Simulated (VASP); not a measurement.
Calculation: LDA (Ceperley-Alder, Perdew-Zunger), VASP's LDA PAW potentials (set 64) (plane waves; VASP 6.6.1).

VASP ran on this input.

### KPOINTS
```
Automatic mesh
0
Gamma
6 6 6
0 0 0
```

**INCAR**
```
! general
SYSTEM =ZnGeP2
PREC   =Accurate
ENCUT  =500
LREAL  =F
LASPH  =T   ! aspherical one-centre terms

! electronic loop
EDIFF  =1E-6   ! SCF stop (eV)
NELM   =100
ALGO   =Normal   ! blocked Davidson
LMAXMIX=4   ! l cut-off of mixed one-centre charges

! smearing
ISMEAR =0   ! Gaussian
SIGMA  =0.05   ! width (eV)

! ions
IBRION =2   ! conjugate gradients
NSW    =40   ! most ionic steps
ISIF   =3
EDIFFG =-0.02   ! ionic stop
PSTRESS=100   ! kbar

! output
LWAVE  =F
LCHARG =F
```

**POSCAR**
```
ZnGeP2
1
   -2.6443391806     2.6443391806     5.2214618948
    2.6443391806    -2.6443391806     5.2214618948
    2.6443391806     2.6443391806    -5.2214618948
Zn Ge P
2 2 4
Direct
  0.0000000000   0.0000000000   0.0000000000
  0.7500000000   0.2500000000   0.5000000000
  0.5000000000   0.5000000000   0.0000000000
  0.2500000000   0.7500000000   0.5000000000
  0.8750000000   0.8752413408   0.5002413408
  0.1247586592   0.6250000000   0.9997586592
  0.3750000000   0.3747586592   0.4997586592
  0.6252413408   0.1250000000   0.0002413408
```

POTCAR, in this order: Zn Ge_d P (LDA.64 set). Program: vasp_std.

What will the output report for the number of irreducible k-points (NKPTS), largest plane-wave count, number of space-group operations, FFT grid (NGX, NGY, NGZ)?

```
Property                                       Value
--------------------------------------  ------------
number of irreducible k-points (NKPTS)            30
largest plane-wave count                        3731
number of space-group operations                   8
FFT grid (NGX, NGY, NGZ)                48 × 48 × 48
```

The compound is ZnGeP2 in the chalcopyrite structure. This run relaxes it under an external pressure of 10 GPa. Symmetry was kept, so distortions that lower it aren't found.
